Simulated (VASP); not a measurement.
Calculation: LDA (Ceperley-Alder, Perdew-Zunger), VASP's LDA PAW potentials (set 64) (plane waves; VASP 6.6.1).

Input for VASP

INCAR:
```
SYSTEM = CsBr
PREC = Accurate; ENCUT = 500; LREAL = .FALSE.
LASPH = .TRUE.
EDIFF = 1E-6; NELM = 100; ALGO = Normal
LMAXMIX = 4
ISMEAR = 0; SIGMA = 0.05
IBRION = 2; NSW = 40; ISIF = 3
EDIFFG = -0.02; PSTRESS = 300
LWAVE = .FALSE.; LCHARG = .FALSE.
```

### POSCAR
```
CsBr
1
    3.5700335074    -0.0000000000    -0.0000000000
    0.0000000000     3.5700335074    -0.0000000000
   -0.0000000000    -0.0000000000     3.5700335074
Cs Br
1 1
Direct
  0.0000000000   0.0000000000   0.0000000000
  0.5000000000   0.5000000000   0.5000000000
```

KPOINTS:
```
kpoints
0
gamma
  7 7 7
0 0 0
```

POTCAR, in this order: Cs_sv Br (LDA.64 set). Program: vasp_std.

Unless said otherwise, spin-orbit coupling is left out, though it shifts the bands of the heavy elements here.

### Question
Estimate the energy per atom (σ→0, without the pressure–volume term) and band gap (on the k-mesh).

### Answer

```json
{
 "energy per atom (σ→0)": "-2624 meV/atom",
 "band gap (on the k-mesh)": "2.72 eV"
}
```

**OSZICAR**
```
...
DAV:   6    -0.528318920511E+01    0.20243E+00   -0.30337E-01   504   0.387E+00    0.242E+00
DAV:   7    -0.524947568917E+01    0.33714E-01   -0.15485E-01   560   0.267E+00    0.791E-01
DAV:   8    -0.524807618232E+01    0.13995E-02   -0.14009E-02   556   0.896E-01    0.807E-02
DAV:   9    -0.524793671489E+01    0.13947E-03   -0.37442E-04   560   0.168E-01    0.447E-02
DAV:  10    -0.524791953906E+01    0.17176E-04   -0.16597E-04   572   0.827E-02    0.249E-02
DAV:  11    -0.524791629960E+01    0.32395E-05   -0.32708E-05   524   0.423E-02    0.632E-03
DAV:  12    -0.524791581143E+01    0.48817E-06   -0.18004E-06   468   0.126E-02
   1 F= 0.32718479E+01 E0= 0.32718479E+01  d E =0.327185E+01
```

The compound is CsBr in the CsCl type structure. It was relaxed first under an external pressure of 30 GPa. F and E0 in the last line of OSZICAR include the pressure–volume term, so they are enthalpies.
